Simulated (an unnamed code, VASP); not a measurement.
# Cross-check of BN between VASP and the unnamed code, part 2 of 3

Wanted: the spread between two codes on one cell, functional and k mesh. Of the first pair: The structure shown is the end of the unnamed-code relaxation below.

VASP 6.6.1 and the unnamed code.

So far: Set-up; the unnamed code: relaxation, PBE with D3(BJ).

### Step 3. VASP: single point, PBE with D3(BJ), relaxed cell, pair 1

Level of this step: PBE with D3(BJ); plane waves and PAW (B, N) (VASP).

The same cell, functional and mesh now go to VASP, with its own data sets.

Lines of VASP's logs that name or quote its potential files are left out.

INCAR

```
SYSTEM = BN
PREC = Accurate
ENCUT = 520
EDIFF = 1E-06
NELM = 120
ISMEAR = 0
SIGMA = 0.01
LREAL = .FALSE.
ALGO = Normal
GGA = PE
IVDW = 12
NBANDS = 48
LORBIT = 11
LWAVE = .FALSE.
LCHARG = .FALSE.
ISIF = 2
LDIPOL = .TRUE.
IDIPOL = 3
DIPOL = 0.5 0.5 0.279
LVHAR = .TRUE.
LASPH = .TRUE.
GGA_COMPAT = .FALSE.
EFERMI = MIDGAP
NELMDL = -8
KPAR = 4
```

POSCAR

```
BN
1.0
    2.5061316266      0.0000000000      0.0000000000
   -1.2530658133      2.1703736539      0.0000000000
    0.0000000000      0.0000000000     70.4199303600
B N
8 8
Direct
    0.3333333334      0.6666666668      0.1142727666
    0.6666666668      0.3333333334      0.1615934705
    0.3333333334      0.6666666668      0.2086279867
    0.6666666668      0.3333333334      0.2556188592
    0.3333333334      0.6666666668      0.3026037889
    0.6666666668      0.3333333334      0.3495946613
    0.3333333334      0.6666666668      0.3966291775
    0.6666666668      0.3333333334      0.4439498814
    0.6666666668      0.3333333334      0.1142496213
    0.3333333334      0.6666666668      0.1615918850
    0.6666666668      0.3333333334      0.2086277687
    0.3333333334      0.6666666668      0.2556188268
    0.6666666668      0.3333333334      0.3026038212
    0.3333333334      0.6666666668      0.3495948793
    0.6666666668      0.3333333334      0.3966307631
    0.3333333334      0.6666666668      0.4439730267
```

KPOINTS

```
Automatic mesh
0
Gamma
12 12 1
0 0 0
```

Potentials, in the order of the species: B and N (PBE family, release 64).

Started as:

```sh
> mpirun -np 4 vasp_std
```

Numbers of over 12 decimals in the logs are rounded to 6 here.

Log:

```text
[banner, memory and clock lines left out]
running    4 mpi-ranks, on    1 nodes
 distrk:  each k-point on    1 cores,    4 groups
 distr:  one band on    1 cores,    1 groups

 POSCAR found type information on POSCAR B N
 POSCAR found :  2 types and      16 ions
 LDA part: xc-table for (Slater+PW92), standard interpolation
|                                                                             |
|           W    W    AA    RRRRR   N    N  II  N    N   GGGG   !!!           |
|           W    W   A  A   R    R  NN   N  II  NN   N  G    G  !!!           |
|           W    W  A    A  R    R  N N  N  II  N N  N  G       !!!           |
|           W WW W  AAAAAA  RRRRR   N  N N  II  N  N N  G  GGG   !            |
|           WW  WW  A    A  R   R   N   NN  II  N   NN  G    G                |
|           W    W  A    A  R    R  N    N  II  N    N   GGGG   !!!           |
|                                                                             |
|     One of the lattice vectors is very long (>50 A), but AMIN is rather     |
|     large. This can spoil convergence since charge sloshing might occur     |
|     along the long lattice vector. If problems with convergence are         |
|     observed, try to decrease AMIN to a smaller value (e.g. 0.01).          |
|     Note: This warning only applies if the self-consistency cycle is        |
|     used.                                                                   |
|                                                                             |

 POSCAR, INCAR and KPOINTS ok, starting setup
 FFT: planning ... GRIDC
 FFT: planning ... GRID_SOFT
 FFT: planning ... GRID
 WAVECAR not read
 entering main loop
       N       E                     dE             d eps       ncg     rms          rms(c)
DAV:   1     0.526108507804E+03    0.52611E+03   -0.27368E+04  1904   0.108E+03
DAV:   2    -0.844263644719E+02   -0.61053E+03   -0.57367E+03  2576   0.279E+02
DAV:   3    -0.152909686263E+03   -0.68483E+02   -0.67781E+02  2272   0.100E+02
DAV:   4    -0.154904221872E+03   -0.19945E+01   -0.19891E+01  2304   0.205E+01
DAV:   5    -0.154959543386E+03   -0.55322E-01   -0.55277E-01  2264   0.308E+00
DAV:   6    -0.154961407157E+03   -0.18638E-02   -0.18633E-02  2320   0.624E-01
DAV:   7    -0.154961483598E+03   -0.76441E-04   -0.76431E-04  2296   0.114E-01
DAV:   8    -0.154961487040E+03   -0.34418E-05   -0.34415E-05  2256   0.250E-02    0.225E+01
DAV:   9    -0.142134289178E+03    0.12827E+02   -0.32483E+01  2112   0.233E+01    0.100E+01
DAV:  10    -0.141031951469E+03    0.11023E+01   -0.24252E+00  2208   0.638E+00    0.642E+00
DAV:  11    -0.140666421837E+03    0.36553E+00   -0.14120E+00  2248   0.455E+00    0.112E+00
DAV:  12    -0.140639831821E+03    0.26590E-01   -0.90732E-02  2200   0.126E+00    0.362E-01
DAV:  13    -0.140637853603E+03    0.19782E-02   -0.12742E-02  2312   0.437E-01    0.135E-01
DAV:  14    -0.140636858727E+03    0.99488E-03   -0.14597E-03  2248   0.177E-01    0.547E-02
[...]
DAV:  22    -0.140637401468E+03   -0.45748E-04   -0.13841E-06  1584   0.523E-03    0.199E-03
DAV:  23    -0.140637439147E+03   -0.37680E-04   -0.16779E-06  1608   0.551E-03    0.102E-03
DAV:  24    -0.140637447244E+03   -0.80965E-05   -0.28035E-07  1552   0.278E-03    0.638E-04
DAV:  25    -0.140637452122E+03   -0.48778E-05   -0.74796E-08  1400   0.120E-03    0.553E-04
DAV:  26    -0.140637458141E+03   -0.60191E-05   -0.53079E-08  1424   0.744E-04    0.395E-04
DAV:  27    -0.140637462345E+03   -0.42045E-05   -0.34926E-08  1424   0.637E-04    0.243E-04
DAV:  28    -0.140637463472E+03   -0.11271E-05   -0.89529E-09  1432   0.480E-04    0.774E-05
DAV:  29    -0.140637463945E+03   -0.47257E-06   -0.16961E-09  1360   0.254E-04
   1 F= -.14275150E+03 E0= -.14275150E+03  d E =0.000000E+00
```

Parts of OUTCAR (step 3):

```text
ion  position               nearest neighbor table
   1  0.333  0.667  0.114-   9 1.45   9 1.45   9 1.45
   2  0.667  0.333  0.162-  10 1.45  10 1.45  10 1.45
   3  0.333  0.667  0.209-  11 1.45  11 1.45  11 1.45
   4  0.667  0.333  0.256-  12 1.45  12 1.45  12 1.45
   5  0.333  0.667  0.303-  13 1.45  13 1.45  13 1.45
   6  0.667  0.333  0.350-  14 1.45  14 1.45  14 1.45
   7  0.333  0.667  0.397-  15 1.45  15 1.45  15 1.45
   8  0.667  0.333  0.444-  16 1.45  16 1.45  16 1.45
   9  0.667  0.333  0.114-   1 1.45   1 1.45   1 1.45
  10  0.333  0.667  0.162-   2 1.45   2 1.45   2 1.45
  11  0.667  0.333  0.209-   3 1.45   3 1.45   3 1.45
  12  0.333  0.667  0.256-   4 1.45   4 1.45   4 1.45
  13  0.667  0.333  0.303-   5 1.45   5 1.45   5 1.45
  14  0.333  0.667  0.350-   6 1.45   6 1.45   6 1.45
  15  0.667  0.333  0.397-   7 1.45   7 1.45   7 1.45
  16  0.333  0.667  0.444-   8 1.45   8 1.45   8 1.45

  LATTYP: Found a hexagonal cell.
 ALAT       =     2.5061316266
 C/A-ratio  =    28.0990549788

 Subroutine GETGRP returns: Found 12 space group operations
 (whereof  6 operations were pure point group operations)

The static configuration has the point symmetry C_3v.
 The point group associated with its full space group is D_3d.

 Found     19 irreducible k-points:

   k-points           NKPTS =     19   k-points in BZ     NKDIM =     19   number of bands    NBANDS=     48

   dimension x,y,z NGX =    20 NGY =   20 NGZ =  540
   dimension x,y,z NGXF=    40 NGYF=   40 NGZF= 1080

   ENCUT  =  520.0 eV  38.22 Ry    6.18 a.u.   4.66  4.66130.93*2*pi/ulx,y,z

   NELECT =      64.0000    total number of electrons

 k-points in reciprocal lattice and weights: Automatic mesh
   0.00000000  0.00000000  0.00000000       0.007
   0.08333333  0.00000000  0.00000000       0.042
   0.16666667  0.00000000  0.00000000       0.042
   0.25000000  0.00000000  0.00000000       0.042
   0.33333333  0.00000000  0.00000000       0.042
   0.41666667  0.00000000  0.00000000       0.042
   0.50000000  0.00000000  0.00000000       0.021
   0.08333333  0.08333333  0.00000000       0.042
   0.16666667  0.08333333  0.00000000       0.083
[...]
0.33333333  0.25000000  0.00000000       0.083
   0.33333333  0.33333333  0.00000000       0.014

 dipolmoment           0.000000      0.000000      0.000004 electrons x Angstroem

 average (electrostatic) potential at core
       1 -34.0477       2 -34.0744       3 -34.0765       4 -34.0768       5 -34.0768
       6 -34.0765       7 -34.0744       8 -34.0476       9 -69.9616      10 -69.9741
      11 -69.9752      12 -69.9753      13 -69.9753      14 -69.9752      15 -69.9740
      16 -69.9615

 E-fermi :  -0.6574

 k-point     1 :       0.0000    0.0000    0.0000
  band No.  band energies     occupation
    ...
     28      -4.1107      2.00000
     29      -4.1007      2.00000
     30      -4.1007      2.00000
     31      -4.1006      2.00000
     32      -4.1006      2.00000
     33       2.1781      0.00000
     34       2.1999      0.00000
     35       2.7262      0.00000
     36       3.0209      0.00000
     37       3.0695      0.00000
    ...

 k-point     2 :       0.0833    0.0000    0.0000
  band No.  band energies     occupation
    ...
     28      -4.3823      2.00000
     29      -4.3739      2.00000
     30      -4.3671      2.00000
     31      -4.3578      2.00000
     32      -4.3576      2.00000
     33       2.4098      0.00000
     34       2.4289      0.00000
     35       2.9631      0.00000
     36       3.2427      0.00000
     37       3.2926      0.00000
    ...

 k-point     3 :       0.1667    0.0000    0.0000
  band No.  band energies     occupation
    ...
     28      -5.0106      2.00000
     29      -5.0006      2.00000
     30      -4.9923      2.00000
     31      -4.9837      2.00000
     32      -4.9833      2.00000
     33       3.0629      0.00000
     34       3.0789      0.00000
     35       3.5910      0.00000
     36       3.9075      0.00000
     37       3.9485      0.00000
    ...

 Edisp (eV)   -2.11404

  Total       0.40311     0.40311    -0.13304     0.00000     0.00000     0.00000
  in kB       1.68615     1.68615    -0.55648     0.00000     0.00000     0.00000
  external pressure =        0.94 kB  Pullay stress =        0.00 kB

  energy-cutoff  :      520.00
  volume of cell :      383.03
      direct lattice vectors                 reciprocal lattice vectors
     2.506131627  0.000000000  0.000000000     0.399021340  0.230375078  0.000000000
    -1.253065813  2.170373654  0.000000000     0.000000000  0.460750156  0.000000000
     0.000000000  0.000000000 70.419930360     0.000000000  0.000000000  0.014200525

 POSITION                                       TOTAL-FORCE (eV/Angst)
 -----------------------------------------------------------------------------------
      0.00000      1.44692      8.04708         0.000000     -0.000000     -0.000136
      1.25307      0.72346     11.37940        -0.000000      0.000000      0.000047
      0.00000      1.44692     14.69157         0.000000     -0.000000      0.000030
      1.25307      0.72346     18.00066         0.000000     -0.000000      0.000015
      0.00000      1.44692     21.30934         0.000000      0.000000     -0.000015
      1.25307      0.72346     24.61843        -0.000000      0.000000     -0.000030
      0.00000      1.44692     27.93060         0.000000      0.000000     -0.000047
      1.25307      0.72346     31.26292        -0.000000      0.000000      0.000136
      1.25307      0.72346      8.04545         0.000000     -0.000000     -0.000392
      0.00000      1.44692     11.37929         0.000000      0.000000     -0.000161
      1.25307      0.72346     14.69155        -0.000000     -0.000000      0.000122
      0.00000      1.44692     18.00066        -0.000000      0.000000      0.000187
      1.25307      0.72346     21.30934         0.000000     -0.000000     -0.000187
      0.00000      1.44692     24.61845         0.000000      0.000000     -0.000122
      1.25307      0.72346     27.93071        -0.000000      0.000000      0.000161
      0.00000      1.44692     31.26455        -0.000000      0.000000      0.000392
 -----------------------------------------------------------------------------------
    total drift:                               -0.000001     -0.000001      0.000121

  FREE ENERGIE OF THE ION-ELECTRON SYSTEM (eV)
  ---------------------------------------------------
  free  energy   TOTEN  =      -142.7515011481 eV

  energy  without entropy=     -142.7515011481  energy(sigma->0) =     -142.75150115

 vacuum level on the upper side and lower side of the slab         3.069         3.069

 total charge
# of ion       s       p       d       tot
------------------------------------------
    1        0.744   1.423   0.000   2.167
    2        0.744   1.422   0.000   2.166
    3        0.744   1.422   0.000   2.166
    4        0.744   1.422   0.000   2.166
    5        0.744   1.422   0.000   2.166
    6        0.744   1.422   0.000   2.166
    7        0.744   1.422   0.000   2.166
    8        0.744   1.423   0.000   2.167
    9        1.225   2.795   0.000   4.020
   10        1.225   2.796   0.000   4.021
   11        1.225   2.796   0.000   4.021
   12        1.225   2.796   0.000   4.021
   13        1.225   2.796   0.000   4.021
   14        1.225   2.796   0.000   4.021
   15        1.225   2.796   0.000   4.021
   16        1.225   2.795   0.000   4.020
--------------------------------------------------
tot         15.750  33.745   0.000  49.495

[... 3 further parts left out ...]
```

The run ends at a pressure of 0.09 GPa, with forces up to 3.9e-4 eV/Å.

### Step 4. Comparison

Known differences besides the potentials themselves: fixed occupations in the unnamed code, narrow Gaussian smearing in VASP; the unnamed code cuts the interaction across the vacuum, VASP repeats the sheet with a dipole correction (LDIPOL); the cutoff is 420 eV in the unnamed code and 520 eV in VASP. Total energies have different zeros and are not compared.

Compared:

```tsv
quantity	unnamed code	VASP	difference
gap on the k mesh (eV)	4.264	4.261	+0.003
```

A gap on the mesh is an upper bound, since the band edges may lie between its points. Where the cell holds vacuum, a pressure given here is an average over it and none of the material.

### Step 5. The unnamed code: relaxation, PBE with D3(BJ)

The two programs are compared at the cell with which this relaxation starts, whose forces are those of its first step.

The structure compared here is the start of the unnamed-code relaxation; VASP solves that cell, so the two are compared at the walk's first step.

input.yaml

```yaml
crystal:
  lattice:
    - [2.5, 0.0, 0.0]
    - [-1.25, 2.16506, 0.0]
    - [0.0, 0.0, 39.31]
  atoms:
    - { symbol: B, position: [0.333333, 0.666667, 0.203511] }
    - { symbol: "N", position: [0.666667, 0.333333, 0.203511] }
    - { symbol: B, position: [0.666667, 0.333333, 0.288222] }
    - { symbol: "N", position: [0.333333, 0.666667, 0.288222] }
    - { symbol: B, position: [0.333333, 0.666667, 0.372933] }
    - { symbol: "N", position: [0.666667, 0.333333, 0.372933] }
    - { symbol: B, position: [0.666667, 0.333333, 0.457644] }
    - { symbol: "N", position: [0.333333, 0.666667, 0.457644] }
    - { symbol: B, position: [0.333333, 0.666667, 0.542356] }
    - { symbol: "N", position: [0.666667, 0.333333, 0.542356] }
    - { symbol: B, position: [0.666667, 0.333333, 0.627067] }
    - { symbol: "N", position: [0.333333, 0.666667, 0.627067] }
    - { symbol: B, position: [0.333333, 0.666667, 0.711778] }
    - { symbol: "N", position: [0.666667, 0.333333, 0.711778] }
    - { symbol: B, position: [0.666667, 0.333333, 0.796489] }
    - { symbol: "N", position: [0.333333, 0.666667, 0.796489] }
  periodic: [true, true, false]
kpoints:
  mp_grid: { grid: [12, 12, 1] }
hamiltonian:
  xc: pbe
  dispersion: d3bj
  pseudopotentials: { kind: paw, paw: { folder: soft_1 } }
scf:
  occupations: { method: gaussian, width: 0.02 }
output:
  forces: true
  stress: true
  eigenvalues: true
relax:
  adjacent_minimum: "off"
  f_tol: 0.004
  max_steps: 80
  cell: { stress_2d_tol: 0.01 }
```

Started as:

```sh
> dft run input.yaml --threads 8 --pin off --max-ram 20480MiB --backend cpu --events-out ev --progress --plain --runs-dir out
```

Log:

```text
[...]
- { symbol: B, position: [0.333333, 0.666667, 0.302594] }
    - { symbol: N, position: [0.666667, 0.333333, 0.302594] }
    - { symbol: B, position: [0.666667, 0.333333, 0.349600] }
    - { symbol: N, position: [0.333333, 0.666667, 0.349601] }
    - { symbol: B, position: [0.333333, 0.666667, 0.396628] }
    - { symbol: N, position: [0.666667, 0.333333, 0.396630] }
    - { symbol: B, position: [0.666667, 0.333333, 0.443947] }
    - { symbol: N, position: [0.333333, 0.666667, 0.443970] }
[key lines of the parts left out:]
SCF converged after 8 iterations
Free energy (F): -4341.424344 eV
Fermi energy:    -3.726964 eV
P = ½ c Tr σ = -0.0090 N/m
```

Run time: 55 s. Hardware: 8 threads of Arm Neoverse V2, shared host; peak memory 1.3 GiB.

### Step 6. VASP: single point, PBE with D3(BJ), start cell, pair 2

The same cell, functional, mesh and smearing now go to VASP, with its own data sets.

Edit INCAR of step 3 so:

```diff
@@ -6,3 +6,3 @@
 ISMEAR = 0
-SIGMA = 0.01
+SIGMA = 0.02
 LREAL = .FALSE.
```

POSCAR

```
BN
1.0
    2.4999980000      0.0000000000      0.0000000000
   -1.2499990000      2.1650620000      0.0000000000
    0.0000000000      0.0000000000     70.4199300000
B N
8 8
Direct
    0.3333331024      0.6666666667      0.1136044441
    0.6666664358      0.3333333333      0.1608920514
    0.3333331024      0.6666666667      0.2081796446
    0.6666664358      0.3333333333      0.2554672520
    0.3333331024      0.6666666667      0.3027553989
    0.6666664358      0.3333333333      0.3500430063
    0.3333331024      0.6666666667      0.3973305994
    0.6666664358      0.3333333333      0.4446182068
    0.6666664358      0.3333333333      0.1136044441
    0.3333331024      0.6666666667      0.1608920514
    0.6666664358      0.3333333333      0.2081796446
    0.3333331024      0.6666666667      0.2554672520
    0.6666664358      0.3333333333      0.3027553989
    0.3333331024      0.6666666667      0.3500430063
    0.6666664358      0.3333333333      0.3973305994
    0.3333331024      0.6666666667      0.4446182068
```

KPOINTS is that of step 3.

Started as:

```sh
> mpirun -np 4 vasp_std
```

Log:

```text
[banner, memory and clock lines left out]
running    4 mpi-ranks, on    1 nodes
[...]
LDA part: xc-table for (Slater+PW92), standard interpolation
 [... a notice as in an earlier step ...]

 POSCAR, INCAR and KPOINTS ok, starting setup
[...]
entering main loop
       N       E                     dE             d eps       ncg     rms          rms(c)
DAV:   1     0.507031592308E+03    0.50703E+03   -0.27433E+04  1968   0.108E+03
DAV:   2    -0.877953313227E+02   -0.59483E+03   -0.56052E+03  2576   0.277E+02
DAV:   3    -0.153299464903E+03   -0.65504E+02   -0.64855E+02  2296   0.981E+01
DAV:   4    -0.155124350665E+03   -0.18249E+01   -0.18199E+01  2304   0.196E+01
[...]
DAV:  27    -0.140627858590E+03   -0.38584E-05   -0.35377E-08  1408   0.698E-04    0.240E-04
DAV:  28    -0.140627860672E+03   -0.20812E-05   -0.15377E-08  1384   0.629E-04    0.232E-04
DAV:  29    -0.140627861606E+03   -0.93464E-06   -0.42660E-09  1408   0.375E-04
   1 F= -.14274271E+03 E0= -.14274271E+03  d E =0.000000E+00
```

Hardware: 4 MPI ranks of AMD EPYC 9R45 (Zen 5), shared host.

[end of part 2 of 3]

[Lines on the potential files, build, host, timing and source positions are cut from VASP's logs without a mark.]

[Logs are printed without paths, hosts, clocks, repeated set-up lines and the standing remarks that a program may print on its own settings, such as how far it seeks lower states.]

[Hosts, paths, dates, database ids (printed as entryN), source tags and the programs' standing remarks are cut or masked in the printed files.]

[VASP runs that did not converge can be left out without a line of their own.]
